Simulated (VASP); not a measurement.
Here is a VASP 6.6.1 calculation.

File INCAR:

```
SYSTEM = Ge5I
PREC = Accurate ; ENCUT = 520
EDIFF = 1E-7 ; ISMEAR = 0
SIGMA = 0.03 ; LREAL = .FALSE.
LASPH = .TRUE. ; NELM = 100
ALGO = Normal ; ISIF = 2
LWAVE = .FALSE. ; LCHARG = .TRUE.
LDIPOL = .TRUE. ; IDIPOL = 3
DIPOL = 0.5 0.5 0.500 ; GGA = CA
LVHAR = .TRUE. ; LVACPOTAV = .TRUE.
KPAR = 4
```

KPOINTS

```
regular mesh
0
G
  8 8 1
  0 0 0
```

POSCAR

```
Ge5I                                    
1.0
    3.9780696000      0.0000000000      0.0000000000
   -1.9890348500      3.4451093100      0.0000000000
    0.0000000000      0.0000000000     32.9043058500
  Ge              I             
    10     2
Direct
     0.0000000000000000    0.0000000000000000    0.2906840216157264
     0.6666669999999968    0.3333330000000032    0.3145929092516069
     0.6666669999999968    0.3333330000000032    0.3887080692193678
     0.3333330000000032    0.6666669999999968    0.4135285794489457
     0.3333330000000032    0.6666669999999968    0.4876511653043038
     1.0000000000000000    0.0000000000000000    0.5123488346956961
     0.0000000000000000    0.0000000000000000    0.5864744305510547
     0.6666669999999968    0.3333330000000032    0.6112949407806327
     0.6666669999999968    0.3333330000000032    0.6854070907483930
     0.3333330000000032    0.6666669999999968    0.7093159783842738
     0.3333330000000032    0.6666669999999968    0.7855555233047208
     0.0000000000000000    0.0000000000000000    0.2144444766952791
```

Potentials or basis: VASP PAW LDA potentials, release 64 (Ge_d, I).

Launch:

```sh
$ cat potpaw_LDA.64/Ge_d/POTCAR potpaw_LDA.64/I/POTCAR > POTCAR
$ mpirun -np 4 vasp_std > vasp.out
```

(1) Estimate the work function of the upper face.

(2) What does it give for the work function of the lower face?

(3) Estimate the band gap on the k mesh.

(4) Predict the largest force.

Answers

(1) 4.82 eV.

(2) 4.83 eV.

(3) none (metal or under the smearing width).

(4) 0.010 eV/Å.

The VASP run behind this took 2.9 min on 4 MPI ranks of AMD EPYC 9R45 (Zen 5). The host was shared with other jobs, which can slow a run.
